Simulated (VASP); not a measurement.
Calculation: PBEsol GGA, VASP's PBE PAW potentials (set 64) (plane waves; VASP).

VASP ran on this input.

### POSCAR
```
HfS2
1
    1.7984689427    -3.1150393747     0.0000000000
    1.7984689427     3.1150393747     0.0000000000
    0.0000000000     0.0000000000     5.8050236928
Hf S
1 2
Direct
  0.0000000000   0.0000000000   0.0000000000
  0.3333330000   0.6666670000   0.2485033315
  0.6666670000   0.3333330000   0.7514966685
```

**INCAR**
```
ALGO  =  Normal
EDIFF  =  1E-6
EDIFFG  =  -0.02
ENCUT  =  400
GGA  =  PS
IBRION  =  2
ISIF  =  3
ISMEAR  =  0
LASPH  =  .TRUE.
LCHARG  =  .FALSE.
LMAXMIX  =  6
LREAL  =  .FALSE.
LWAVE  =  .FALSE.
NELM  =  100
NSW  =  60
PREC  =  Accurate
SIGMA  =  0.05
SYSTEM  =  HfS2
```

KPOINTS:
```
Automatic mesh
0
G
 7 7 4
```

POTCAR, in this order: Hf_pv S (PBE.64 set). Program: vasp_std.

The resulting files:

### OSZICAR
```
...
DAV:   6    -0.241785778226E+02    0.15060E+01   -0.48881E+00  1001   0.112E+01    0.381E+01
DAV:   7    -0.241163095106E+02    0.62268E-01   -0.16751E+00  1127   0.818E+00    0.327E+00
DAV:   8    -0.240598614178E+02    0.56448E-01   -0.26255E-01  1022   0.332E+00    0.190E+00
DAV:   9    -0.240568242996E+02    0.30371E-02   -0.31790E-02  1170   0.114E+00    0.819E-01
DAV:  10    -0.240568465829E+02   -0.22283E-04   -0.27963E-03  1106   0.317E-01    0.326E-01
DAV:  11    -0.240569184313E+02   -0.71848E-04   -0.60659E-04  1092   0.147E-01    0.416E-01
DAV:  12    -0.240568634562E+02    0.54975E-04   -0.21730E-04  1043   0.828E-02    0.575E-02
DAV:  13    -0.240568646639E+02   -0.12077E-05   -0.97897E-06  1243   0.233E-02    0.451E-03
DAV:  14    -0.240568647910E+02   -0.12710E-06   -0.46089E-07   791   0.487E-03
   1 F= -.24056865E+02 E0= -.24056865E+02  d E =-.240569E+02
       N       E                     dE             d eps       ncg     rms          rms(c)
DAV:   1    -0.240594852018E+02   -0.26205E-02   -0.10176E-01   854   0.227E+00    0.709E-01
DAV:   2    -0.240578613339E+02    0.16239E-02   -0.68462E-03  1064   0.539E-01    0.182E-01
DAV:   3    -0.240575806166E+02    0.28072E-03   -0.54884E-04  1113   0.154E-01    0.744E-02
DAV:   4    -0.240575151209E+02    0.65496E-04   -0.18943E-04  1078   0.962E-02    0.714E-02
DAV:   5    -0.240575126159E+02    0.25050E-05   -0.98703E-06  1134   0.232E-02    0.577E-02
DAV:   6    -0.240575124417E+02    0.17417E-06   -0.40200E-06  1043   0.117E-02
   2 F= -.24057512E+02 E0= -.24057512E+02  d E =-.647651E-03
       N       E                     dE             d eps       ncg     rms          rms(c)
DAV:   1    -0.240575727605E+02   -0.60145E-04   -0.26558E-03   868   0.368E-01    0.109E-01
DAV:   2    -0.240575312143E+02    0.41546E-04   -0.17745E-04  1092   0.870E-02    0.263E-02
DAV:   3    -0.240575239013E+02    0.73130E-05   -0.13737E-05  1078   0.245E-02    0.119E-02
DAV:   4    -0.240575222010E+02    0.17003E-05   -0.51757E-06  1113   0.159E-02    0.111E-02
DAV:   5    -0.240575221449E+02    0.56103E-07   -0.23734E-07   546   0.378E-03
   3 F= -.24057522E+02 E0= -.24057522E+02  d E =-.657354E-03
       N       E                     dE             d eps       ncg     rms          rms(c)
DAV:   1    -0.240593923901E+02   -0.18702E-02   -0.67762E-02   847   0.184E+00    0.312E-01
DAV:   2    -0.240582159787E+02    0.11764E-02   -0.32161E-03  1022   0.408E-01    0.138E-01
DAV:   3    -0.240579723067E+02    0.24367E-03   -0.55750E-04  1112   0.141E-01    0.681E-02
DAV:   4    -0.240579129616E+02    0.59345E-04   -0.10131E-04  1155   0.640E-02    0.511E-02
DAV:   5    -0.240579055329E+02    0.74287E-05   -0.12285E-05  1088   0.236E-02    0.346E-02
DAV:   6    -0.240579041359E+02    0.13970E-05   -0.24180E-06   849   0.109E-02    0.690E-03
DAV:   7    -0.240579041051E+02    0.30851E-07   -0.41870E-07   567   0.436E-03
   4 F= -.24057904E+02 E0= -.24057904E+02  d E =-.381960E-03
       N       E                     dE             d eps       ncg     rms          rms(c)
DAV:   1    -0.240580763586E+02   -0.17222E-03   -0.68680E-03   854   0.585E-01    0.983E-02
DAV:   2    -0.240579579967E+02    0.11836E-03   -0.32657E-04  1022   0.130E-01    0.442E-02
DAV:   3    -0.240579337149E+02    0.24282E-04   -0.56164E-05  1098   0.447E-02    0.217E-02
DAV:   4    -0.240579276185E+02    0.60964E-05   -0.10113E-05  1148   0.202E-02    0.161E-02
DAV:   5    -0.240579265607E+02    0.10578E-05   -0.10898E-06   574   0.754E-03    0.990E-03
DAV:   6    -0.240579261674E+02    0.39331E-06   -0.41328E-07   497   0.488E-03
   5 F= -.24057926E+02 E0= -.24057926E+02  d E =-.404023E-03
       N       E                     dE             d eps       ncg     rms          rms(c)
DAV:   1    -0.240582321318E+02   -0.30557E-03   -0.12958E-02   854   0.698E-01    0.108E-01
DAV:   2    -0.240581457883E+02    0.86344E-04   -0.64589E-04   861   0.187E-01    0.716E-02
DAV:   3    -0.240581180181E+02    0.27770E-04   -0.37276E-05  1043   0.430E-02    0.364E-02
DAV:   4    -0.240581035226E+02    0.14495E-04   -0.32899E-05  1043   0.373E-02    0.123E-02
DAV:   5    -0.240581024761E+02    0.10465E-05   -0.19043E-06   883   0.110E-02    0.102E-02
DAV:   6    -0.240581019755E+02    0.50063E-06   -0.60731E-07   476   0.626E-03
   6 F= -.24058102E+02 E0= -.24058102E+02  d E =-.175808E-03
       N       E                     dE             d eps       ncg     rms          rms(c)
DAV:   1    -0.240596902690E+02   -0.15878E-02   -0.11622E-01   840   0.209E+00    0.330E-01
DAV:   2    -0.240589207722E+02    0.76950E-03   -0.58177E-03   861   0.562E-01    0.216E-01
DAV:   3    -0.240586695089E+02    0.25126E-03   -0.32990E-04  1050   0.128E-01    0.111E-01
DAV:   4    -0.240585371733E+02    0.13234E-03   -0.30230E-04  1036   0.113E-01    0.366E-02
DAV:   5    -0.240585307621E+02    0.64112E-05   -0.19553E-05  1252   0.335E-02    0.330E-02
DAV:   6    -0.240585290848E+02    0.16773E-05   -0.29684E-06   951   0.119E-02    0.103E-02
DAV:   7    -0.240585287648E+02    0.31995E-06   -0.34710E-07   483   0.440E-03
   7 F= -.24058529E+02 E0= -.24058529E+02  d E =-.602597E-03
       N       E                     dE             d eps       ncg     rms          rms(c)
DAV:   1    -0.240635492217E+02   -0.50201E-02   -0.46341E-01   840   0.418E+00    0.666E-01
DAV:   2    -0.240605150356E+02    0.30342E-02   -0.23152E-02   847   0.112E+00    0.434E-01
DAV:   3    -0.240595140002E+02    0.10010E-02   -0.12914E-03  1043   0.254E-01    0.226E-01
DAV:   4    -0.240589756255E+02    0.53837E-03   -0.12377E-03  1036   0.227E-01    0.722E-02
DAV:   5    -0.240589531769E+02    0.22449E-04   -0.79653E-05  1243   0.676E-02    0.649E-02
DAV:   6    -0.240589497692E+02    0.34077E-05   -0.12246E-05  1024   0.241E-02    0.222E-02
DAV:   7    -0.240589490290E+02    0.74027E-06   -0.14167E-06   665   0.872E-03
   8 F= -.24058949E+02 E0= -.24058949E+02  d E =-.102286E-02
       N       E                     dE             d eps       ncg     rms          rms(c)
DAV:   1    -0.240593155953E+02   -0.36583E-03   -0.58182E-02   840   0.152E+00    0.472E-01
DAV:   2    -0.240590678266E+02    0.24777E-03   -0.35276E-03   959   0.400E-01    0.186E-01
DAV:   3    -0.240590007195E+02    0.67107E-04   -0.20087E-04  1065   0.908E-02    0.559E-02
DAV:   4    -0.240589899321E+02    0.10787E-04   -0.53163E-05  1081   0.478E-02    0.378E-02
DAV:   5    -0.240589891465E+02    0.78560E-06   -0.43948E-06  1085   0.142E-02
   9 F= -.24058989E+02 E0= -.24058989E+02  d E =-.401175E-04
       N       E                     dE             d eps       ncg     rms          rms(c)
DAV:   1    -0.240591036186E+02   -0.11369E-03   -0.10728E-02   840   0.650E-01    0.202E-01
DAV:   2    -0.240590568201E+02    0.46798E-04   -0.64427E-04   952   0.171E-01    0.814E-02
DAV:   3    -0.240590442802E+02    0.12540E-04   -0.37478E-05  1051   0.390E-02    0.239E-02
DAV:   4    -0.240590419561E+02    0.23242E-05   -0.98664E-06  1081   0.205E-02    0.162E-02
DAV:   5    -0.240590416581E+02    0.29798E-06   -0.75429E-07   476   0.614E-03
  10 F= -.24059042E+02 E0= -.24059042E+02  d E =-.926291E-04
       N       E                     dE             d eps       ncg     rms          rms(c)
DAV:   1    -0.240593264955E+02   -0.28454E-03   -0.15084E-02   840   0.819E-01    0.972E-02
DAV:   2    -0.240591389602E+02    0.18754E-03   -0.80613E-04  1001   0.201E-01    0.723E-02
DAV:   3    -0.240591069599E+02    0.32000E-04   -0.76696E-05  1128   0.518E-02    0.311E-02
DAV:   4    -0.240590961476E+02    0.10812E-04   -0.14990E-05  1099   0.227E-02    0.145E-02
DAV:   5    -0.240590933031E+02    0.28445E-05   -0.53595E-06  1036   0.145E-02    0.778E-03
DAV:   6    -0.240590929764E+02    0.32671E-06   -0.49906E-07   476   0.529E-03
  11 F= -.24059093E+02 E0= -.24059093E+02  d E =-.513183E-04
```

**OUTCAR**
```
------------------------ aborting loop because EDIFF is reached ----------------------------------------
  FORCE on cell =-STRESS in cart. coord.  units (eV):
  Direction    XX          YY          ZZ          XY          YZ          ZX
  --------------------------------------------------------------------------------------
  Total        0.0175378      0.0175378      0.0365308      0.0000000      0.0000000      0.0000000
  in kB        0.4264606      0.4264605      0.8883065      0.0000000      0.0000000      0.0000000
  external PRESSURE =       0.5804092 kB  Pullay stress =       0.0000000 kB
  volume of cell :       65.89
      direct lattice vectors                 reciprocal lattice vectors
     1.794354092 -3.107912245 -0.000000000     0.278651801 -0.160879703  0.000000000
     1.794354092  3.107912245  0.000000000     0.278651801  0.160879703  0.000000000
    -0.000000000 -0.000000000  5.907448292     0.000000000 -0.000000000  0.169277825
  FREE ENERGIE OF THE ION-ELECTRON SYSTEM (eV)
  ---------------------------------------------------
  free  energy   TOTEN  =       -24.0590929764 eV

  energy  without entropy=      -24.0590929764  energy(sigma->0) =      -24.05909298

 reached required accuracy - stopping structural energy minimisation
```
(Selected blocks of OUTCAR.)

CONTCAR:
```
HfS2
   1.00000000000000
     1.7943540917569070   -3.1079122452632508   -0.0000000000000000
     1.7943540917569070    3.1079122452632508    0.0000000000000000
    -0.0000000000000001   -0.0000000000000000    5.9074482922506704
  Hf              S
     1     2
Direct
     0.0000000000000000    0.0000000000000000    1.0000000000000000
     0.3333330000000032    0.6666669999999968    0.2447732351046440
     0.6666669999999968    0.3333330000000032    0.7552267648953561
```

Without a dispersion term in the relaxation, distances and binding between the weakly bound layers, chains or molecules are unreliable, and so is what depends on them.

The compound is HfS2 in the 1T layered structure. This run relaxes it. Symmetry was kept, so distortions that lower it aren't found. The start is the result of an earlier pass.
